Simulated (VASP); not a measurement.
Calculation: HSE06 screened hybrid, VASP's PBE PAW potentials (set 64) (plane waves; VASP).

Input for VASP

INCAR:
```
SYSTEM=ZnSnO3
PREC=Accurate; ENCUT=400; LREAL=.FALSE.
LASPH=.TRUE.; ISYM=3
EDIFF=1E-6; NELM=100; ALGO=Normal
LMAXMIX=4
ISMEAR=0; SIGMA=0.01
GGA=PE; LHFCALC=.TRUE.; AEXX=0.25
HFSCREEN=0.2; PRECFOCK=Fast
ISIF=2
LWAVE=.FALSE.; LCHARG=.FALSE.
```

POSCAR:
```
ZnSnO3
1
    2.7404580000     1.5822040000     4.8567010000
   -2.7404580000     1.5822040000     4.8567010000
    0.0000000000    -3.1644090000     4.8567010000
Zn Sn O
2 2 6
Direct
  0.2840700000   0.2840700000   0.2840700000
  0.7840700000   0.7840700000   0.7840700000
  0.0018400000   0.0018400000   0.0018400000
  0.5018400000   0.5018400000   0.5018400000
  0.8927700000   0.2128100000   0.6071000000
  0.6071000000   0.8927700000   0.2128100000
  0.2128100000   0.6071000000   0.8927700000
  0.1071000000   0.7128100000   0.3927700000
  0.7128100000   0.3927700000   0.1071000000
  0.3927700000   0.1071000000   0.7128100000
```

KPOINTS:
```
Automatic mesh
0
Gamma
2 2 2
0 0 0
```

POTCAR, in this order: Zn Sn_d O (PBE.64 set). Program: vasp_std.

At this cut-off the stress carries a Pulay error, which pulls relaxed volumes low. Gaps are read on the run's mesh, which can miss a band edge. Unless said otherwise, spin-orbit coupling is left out, though it shifts the bands of the heavy elements here.

Q: Predict the energy per atom (σ→0), pressure, band gap (on the k-mesh).

A: 
The energy per atom (σ→0) is -6.905 eV/atom and the band gap (on the k-mesh) is 2.18 eV. The pressure is -22.94 GPa.

**OSZICAR**
```
...
DAV:  15    -0.690486016904E+02   -0.23138E-04   -0.49004E-05   632   0.753E-02    0.776E-02
DAV:  16    -0.690486193733E+02   -0.17683E-04   -0.32011E-05   512   0.458E-02    0.479E-02
DAV:  17    -0.690486315026E+02   -0.12129E-04   -0.12477E-05   504   0.240E-02    0.285E-02
DAV:  18    -0.690486375050E+02   -0.60023E-05   -0.19023E-06   344   0.131E-02    0.174E-02
DAV:  19    -0.690486404664E+02   -0.29614E-05   -0.19133E-06   352   0.914E-03    0.102E-02
DAV:  20    -0.690486419228E+02   -0.14564E-05   -0.59526E-07   264   0.570E-03    0.619E-03
DAV:  21    -0.690486426218E+02   -0.69902E-06   -0.27105E-07   240   0.389E-03
   1 F= -.69048643E+02 E0= -.69048643E+02  d E =-.166251E-21
```

The structure comes from a computed database's ZnSnO3 entry; how it stands against other phases isn't given here. The cell was scaled and not relaxed: it is stretched well past its equilibrium volume, as the large negative pressure shows, so the energy and gap aren't those of the equilibrium crystal. The k-mesh is coarse (spacing up to 0.70 per Å, 2π included), so the numbers may not be converged in it. The run is one of a series of settings (KPOINTS 2×2×2 Γ-centred mesh against the base run), some of them coarse on purpose.
